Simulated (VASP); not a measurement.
A cell of SrHfO3 (space group Pm-3m) near equilibrium:

```xyz
5
Lattice="4.0965 0.0000 0.0000 0.0000 4.0965 0.0000 0.0000 0.0000 4.0965" Properties=species:S:1:pos:R:3 pbc="T T T"
Sr     2.0482     2.0482     2.0482
Hf     0.0000     0.0000     0.0000
O      0.0000     2.0482     0.0000
O      2.0482     0.0000     0.0000
O      0.0000     0.0000     2.0482
```

Method: PBEsol GGA, VASP's PBE PAW potentials (set 64) (plane waves; VASP 6.6.1).

Unless said otherwise, spin-orbit coupling is left out, though it shifts the bands of the heavy elements here.

| run | ΔE (meV/atom) | σxx | σyy | σzz | largest shear component, with its sign (GPa) | gap (eV) |
|---|---|---|---|---|---|---|
| as it is | 0.0 | -0.24 | -0.24 | -0.24 | 0.00 | 3.69 |
| after one change | 16.8 | 3.03 | 9.96 | 9.96 | 0.00 | 3.68 |
Stress is in GPa, positive when the cell is compressed; gaps are those on the k-mesh, and 0.00 means metallic.

**Question.** Name the change that produced these shifts.
(A) biaxial strain of -2.0 % in the yz plane
(B) isotropic strain of +3.0 %
(C) shear strain γ_yz = +0.5 %
(D) uniaxial strain of -4.0 % along z

**Answer.** A, biaxial strain of -2.0 % in the yz plane

The structure comes from a computed database's SrHfO3 entry (Pm-3m); how it stands against other phases isn't given here.
